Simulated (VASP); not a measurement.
Given:

```
CELL_PARAMETERS angstrom
      1.72017    -3.00374     0.00000
      1.72017     3.00374     0.00000
      0.00000     0.00000     5.42286
ATOMIC_POSITIONS crystal
  Lu 0.33333 0.66667 0.25000
  Lu 0.69280 0.35946 0.75000
```

Method: PBE GGA, VASP's PBE PAW potentials (set 64) (plane waves; VASP). Settings: 400 eV cut-off, 11×11×6 Γ-centred mesh, first-order Methfessel-Paxton smearing of 0.10 eV, potentials Lu_3.

Q: Which forces act on the atoms, in eV/Å?

A: 
```
atom      Fx      Fy     Fz
----  ------  ------  -----
Lu1    0.157  -0.012  0.000
Lu2   -0.157   0.012  0.000
```

Q: Give the stress tensor in GPa (positive for a compressed cell).

A: 
```
 2.90  -0.37   0.00
-0.37   2.30   0.00
 0.00   0.00   1.99
```
The pressure is its mean diagonal, 2.40 GPa.

The compound is Lu in the hcp structure. The cell was not relaxed at this level, atoms are displaced from their ideal sites.
